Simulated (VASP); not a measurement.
Computed with PBEsol GGA, VASP's PBE PAW potentials (set 64) (plane waves; VASP 6.6.1).

Input for VASP

### INCAR
```
ALGO  =  Normal
EDIFF  =  1E-6
EDIFFG  =  -0.01
ENCUT  =  300
GGA  =  PS
IBRION  =  2
ISIF  =  3
ISMEAR  =  -1
ISPIN  =  2
LASPH  =  .TRUE.
LCHARG  =  .FALSE.
LMAXMIX  =  4
LORBIT  =  11
LREAL  =  .FALSE.
LWAVE  =  .FALSE.
NELM  =  100
NSW  =  50
PREC  =  Accurate
SIGMA  =  0.1
SYSTEM  =  MnNi3
```

**KPOINTS**
```
Automatic mesh
0
Gamma
6 6 6
0 0 0
```

**POSCAR**
```
MnNi3
1.0
  3.5434700000   0.0000000000   0.0000000000
  0.0000000000   3.5434700000   0.0000000000
  0.0000000000   0.0000000000   3.5434700000
Mn Ni
1 3
Cart
  0.0000000000   0.0000000000   0.0000000000
  0.0000000000   1.7717350000   1.7717350000
  1.7717350000   0.0000000000   1.7717350000
  1.7717350000   1.7717350000   0.0000000000
```

POTCAR, in this order: Mn_pv Ni (PBE.64 set). Program: vasp_std. The INCAR's line for the spin-polarised start is left out here.

At this cut-off the stress carries a Pulay error, which pulls relaxed volumes low. Energy and stress use the plane-wave basis of the starting cell. The run has a spin-polarised start. Other spin orders were not tried in this run.

Q: Estimate the energy per atom (σ→0), cell moment, volume per atom, band gap (on the k-mesh).

A: 
| Quantity | Result |
|---|---|
| energy per atom (σ→0) | -7.121 eV/atom |
| cell moment | 4.29 μB |
| band gap (on the k-mesh) | none (metal, semimetal or under 0.01 eV) |
| volume per atom | 10.74 Å³/atom |

OSZICAR:
```
...
DAV:   5    -0.285691258855E+02    0.21664E-01   -0.65149E-02  2700   0.489E+00    0.968E-01
DAV:   6    -0.285613368972E+02    0.77890E-02   -0.73586E-03  3268   0.113E+00    0.168E-01
DAV:   7    -0.285614648874E+02   -0.12799E-03   -0.93913E-04  2554   0.280E-01    0.770E-02
DAV:   8    -0.285614991841E+02   -0.34297E-04   -0.60423E-05  2626   0.697E-02    0.394E-02
DAV:   9    -0.285615115359E+02   -0.12352E-04   -0.12109E-05  2848   0.421E-02    0.119E-02
DAV:  10    -0.285615132512E+02   -0.17154E-05   -0.36186E-06  2362   0.190E-02    0.552E-03
DAV:  11    -0.285615136108E+02   -0.35961E-06   -0.24349E-07  1236   0.772E-03
   3 F= -.28561514E+02 E0= -.28485605E+02  d E =-.336256E-01  mag=     4.2853
```

The structure comes from a computed database's MnNi3 entry (Pm-3m); how it stands against other phases isn't given here. This run relaxes it. Symmetry was kept, so distortions that lower it aren't found. The run is one of a series of settings (EDIFFG = -0.01, IBRION = 2, ISIF = 3, NSW = 50 against the base run), some of them coarse on purpose.
